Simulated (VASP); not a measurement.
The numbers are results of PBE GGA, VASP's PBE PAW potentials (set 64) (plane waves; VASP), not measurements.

VASP ran on this input.

INCAR:
```
SYSTEM = NiAl
PREC = Accurate
ENCUT = 400
EDIFF = 1E-6
NELM = 100
ALGO = Normal
LREAL = .FALSE.
LASPH = .TRUE.
ISMEAR = 1
SIGMA = 0.01
GGA = PE
LMAXMIX = 4
LWAVE = .FALSE.
LCHARG = .FALSE.
ISIF = 2
```

**KPOINTS**
```
Automatic mesh
0
Gamma
11 11 11
0 0 0
```

### POSCAR
```
NiAl
2.9671610
  0.9649257320   0.0000000000   0.0000000000
  0.0000000000   1.0000000000   0.0000000000
  0.0000000000   0.0000000000   0.9990111760
Al Ni
1 1
direct
  0.5000000000   0.5000000000   0.5000000000
  0.0091040000   0.0000000000   0.0000000000
```

POTCAR, in this order: Al Ni (PBE.64 set). Program: vasp_std.

The resulting files:

**OSZICAR**
```
       N       E                     dE             d eps       ncg     rms          rms(c)
DAV:   1     0.337273709829E+02    0.33727E+02   -0.48199E+03  4376   0.110E+03
DAV:   2    -0.108480873319E+02   -0.44575E+02   -0.42248E+02  4328   0.188E+02
DAV:   3    -0.118736264221E+02   -0.10255E+01   -0.10163E+01  5132   0.363E+01
DAV:   4    -0.118902848345E+02   -0.16658E-01   -0.16654E-01  5030   0.427E+00
DAV:   5    -0.118907783028E+02   -0.49347E-03   -0.49345E-03  5008   0.739E-01    0.116E+01
DAV:   6    -0.140099559313E+02   -0.21192E+01   -0.59807E+01  4808   0.130E+02    0.162E+01
DAV:   7    -0.105380852647E+02    0.34719E+01   -0.17030E+01  4768   0.781E+01    0.122E+00
DAV:   8    -0.105271951218E+02    0.10890E-01   -0.50135E-01  5238   0.894E+00    0.989E-01
DAV:   9    -0.105139853737E+02    0.13210E-01   -0.59082E-02  5042   0.390E+00    0.196E-01
DAV:  10    -0.105135101552E+02    0.47522E-03   -0.21525E-03  5026   0.741E-01    0.702E-02
DAV:  11    -0.105135114405E+02   -0.12854E-05   -0.54708E-05  4886   0.735E-02    0.244E-02
DAV:  12    -0.105135098383E+02    0.16022E-05   -0.34374E-06  4240   0.320E-02    0.616E-03
DAV:  13    -0.105135092176E+02    0.62065E-06   -0.11966E-07  2268   0.572E-03
   1 F= -.10513509E+02 E0= -.10513488E+02  d E =-.633587E-04
```

**OUTCAR**
```
------------------------ aborting loop because EDIFF is reached ----------------------------------------
  FORCE on cell =-STRESS in cart. coord.  units (eV):
  Direction    XX          YY          ZZ          XY          YZ          ZX
  --------------------------------------------------------------------------------------
  Total       -0.7242965     -0.9514646     -0.9913666      0.0000000      0.0000000      0.0000000
  in kB      -46.0828575    -60.5362674    -63.0750032      0.0000000      0.0000000      0.0000000
  external PRESSURE =     -56.5647094 kB  Pullay stress =       0.0000000 kB
  volume of cell :       25.18
      direct lattice vectors                 reciprocal lattice vectors
     2.863090000  0.000000000  0.000000000     0.349272988  0.000000000  0.000000000
     0.000000000  2.967161000  0.000000000     0.000000000  0.337022494  0.000000000
     0.000000000  0.000000000  2.964227000     0.000000000  0.000000000  0.337356080
 POSITION                                       TOTAL-FORCE (eV/Angst)
 -----------------------------------------------------------------------------------
      1.43155      1.48358      1.48211         0.124583      0.000000      0.000000
      0.02607      0.00000      0.00000        -0.124583      0.000000      0.000000
 -----------------------------------------------------------------------------------
    total drift:                                0.000449      0.000000      0.000012
  FREE ENERGIE OF THE ION-ELECTRON SYSTEM (eV)
  ---------------------------------------------------
  free  energy   TOTEN  =       -10.5135092176 eV

  energy  without entropy=      -10.5134458589  energy(sigma->0) =      -10.51348810
```
(Selected blocks of OUTCAR.)

The compound is NiAl in the CsCl type structure. The cell was not relaxed at this level, atoms are displaced from their ideal sites. The run is one of a series of settings (SIGMA = 0.01 against the base run), some of them coarse on purpose. The run is not spin-polarised, so no magnetic state was tried. The electron count is odd and the run is not spin-polarised, which forces a metal.
